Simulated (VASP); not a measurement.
Method: r2SCAN meta-GGA, VASP's PBE PAW potentials (set 64) (plane waves; VASP 6.6.1).

Input for VASP

### KPOINTS
```
Regular mesh
0
gamma
  6 6 6
0 0 0
```

File POSCAR:
```
Mg2Sn
4.7802610
  0.0000000000   0.7071067877   0.7071067877
  0.7071067877   0.0000000000   0.7071067877
  0.7071067877   0.7071067877   0.0000000000
Mg Sn
2 1
Cart
  0.3559377579   0.3513606557   0.3524962692
  1.0625835120   1.0592091984   1.0609642374
 -0.0043076946   0.0036430142   0.0007523616
```

### INCAR
```
! general
SYSTEM   =  Mg2Sn
PREC     =  Accurate
ENCUT    =  300
LREAL    =  .False.
LASPH    =  .True.

! electronic loop
EDIFF    =  1E-6
NELM     =  100
ALGO     =  Normal
LMAXMIX  =  4
LMIXTAU  =  .True.

! smearing
ISMEAR   =  -1
SIGMA    =  0.05

! functional
METAGGA  =  R2SCAN

! ions
ISIF     =  2

! output
LWAVE    =  .False.
LCHARG   =  .False.
```

POTCAR, in this order: Mg Sn_d (PBE.64 set). Program: vasp_std.

Q: Estimate the energy per atom (σ→0), largest force.

A: 
```
Item                             Value
---------------------  ---------------
energy per atom (σ→0)  -11.266 eV/atom
largest force               0.188 eV/Å
```

File OSZICAR:
```
...
DAV:  14    -0.337993501599E+02   -0.82000E-04   -0.13445E-04  3112   0.127E-01    0.576E-02
DAV:  15    -0.337990857104E+02    0.26445E-03   -0.18270E-04  3017   0.121E-01    0.524E-02
DAV:  16    -0.337992078125E+02   -0.12210E-03   -0.74992E-05  3032   0.104E-01    0.557E-02
DAV:  17    -0.337992554293E+02   -0.47617E-04   -0.41084E-05  3087   0.648E-02    0.560E-02
DAV:  18    -0.337992529523E+02    0.24770E-05   -0.19963E-06  3400   0.106E-02    0.552E-02
DAV:  19    -0.337992548090E+02   -0.18568E-05   -0.64628E-07  1906   0.119E-02    0.557E-02
DAV:  20    -0.337992556317E+02   -0.82265E-06   -0.55436E-07  2131   0.841E-03
   1 F= -.33799256E+02 E0= -.33798648E+02  d E =-.121508E-02
```

The structure comes from a computed database's Mg2Sn entry; how it stands against other phases isn't given here. The cell was not relaxed at this level, atoms are displaced from their ideal sites. The run is one of a series of settings (LMIXTAU = .TRUE., METAGGA = R2SCAN, POTCAR Mg Sn_d (PBE.64 set) against the base run), some of them coarse on purpose.
